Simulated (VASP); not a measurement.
Method: PBE GGA, VASP's PBE PAW potentials (set 64) (plane waves; VASP).

VASP ran on this input.

File KPOINTS:
```
Automatic mesh
0
Gamma
12 12 12
0 0 0
```

INCAR:
```
SYSTEM=ZrN
PREC=Accurate; ENCUT=600; LREAL=F
LASPH=T
EDIFF=1E-7; NELM=100; ALGO=Normal
LMAXMIX=4
ISMEAR=1; SIGMA=0.1
GGA=PE
ISIF=2
LWAVE=F; LCHARG=F
```

**POSCAR**
```
ZrN
1
    0.0000000000     2.2978447746     2.2978447746
    2.2978447746    -0.0000000000     2.2978447746
    2.2978447746     2.2978447746     0.0000000000
Zr N
1 1
Direct
  0.0000000000   0.0000000000   0.0000000000
  0.5000000000   0.5000000000   0.5000000000
```

POTCAR, in this order: Zr_sv N (PBE.64 set). Program: vasp_std.

Output

### OSZICAR
```
       N       E                     dE             d eps       ncg     rms          rms(c)
DAV:   1     0.142144812434E+03    0.14214E+03   -0.10394E+04  1728   0.158E+03
DAV:   2    -0.156804862229E+02   -0.15783E+03   -0.14942E+03  1964   0.398E+02
DAV:   3    -0.235182875519E+02   -0.78378E+01   -0.77395E+01  2368   0.861E+01
DAV:   4    -0.238396666222E+02   -0.32138E+00   -0.32117E+00  2380   0.160E+01
DAV:   5    -0.238468665640E+02   -0.71999E-02   -0.71993E-02  2368   0.210E+00    0.219E+01
DAV:   6    -0.204638916019E+02    0.33830E+01   -0.17681E+01  2148   0.347E+01    0.901E+00
DAV:   7    -0.204021647803E+02    0.61727E-01   -0.12419E+00  2284   0.904E+00    0.627E+00
DAV:   8    -0.203904100002E+02    0.11755E-01   -0.25322E-01  2028   0.457E+00    0.113E+00
DAV:   9    -0.203804890394E+02    0.99210E-02   -0.76983E-02  2184   0.182E+00    0.474E-01
DAV:  10    -0.203800829604E+02    0.40608E-03   -0.46879E-03  2008   0.769E-01    0.194E-01
DAV:  11    -0.203800722562E+02    0.10704E-04   -0.41926E-04  2108   0.208E-01    0.288E-02
DAV:  12    -0.203800680799E+02    0.41762E-05   -0.96849E-06  2164   0.361E-02    0.985E-03
DAV:  13    -0.203800680183E+02    0.61635E-07   -0.37550E-07  2004   0.709E-03
   1 F= -.20380068E+02 E0= -.20380325E+02  d E =0.770622E-03
```

File OUTCAR:
```
------------------------ aborting loop because EDIFF is reached ----------------------------------------
  FORCE on cell =-STRESS in cart. coord.  units (eV):
  Direction    XX          YY          ZZ          XY          YZ          ZX
  --------------------------------------------------------------------------------------
  Total       -0.0139136     -0.0139136     -0.0139136     -0.0000000      0.0000000     -0.0000000
  in kB       -0.9186661     -0.9186661     -0.9186661     -0.0000000      0.0000000     -0.0000000
  external PRESSURE =      -0.9186661 kB  Pullay stress =       0.0000000 kB
  volume of cell :       24.27
      direct lattice vectors                 reciprocal lattice vectors
     0.000000000  2.297844775  2.297844775    -0.217595203  0.217595203  0.217595203
     2.297844775  0.000000000  2.297844775     0.217595203 -0.217595203  0.217595203
     2.297844775  2.297844775  0.000000000     0.217595203  0.217595203 -0.217595203
  FREE ENERGIE OF THE ION-ELECTRON SYSTEM (eV)
  ---------------------------------------------------
  free  energy   TOTEN  =       -20.3800680183 eV

  energy  without entropy=      -20.3808386402  energy(sigma->0) =      -20.38032489
```
(Selected blocks of OUTCAR.)

The compound is ZrN in the rock salt structure. It was relaxed first. The electron count is odd and the run is not spin-polarised, which forces a metal.
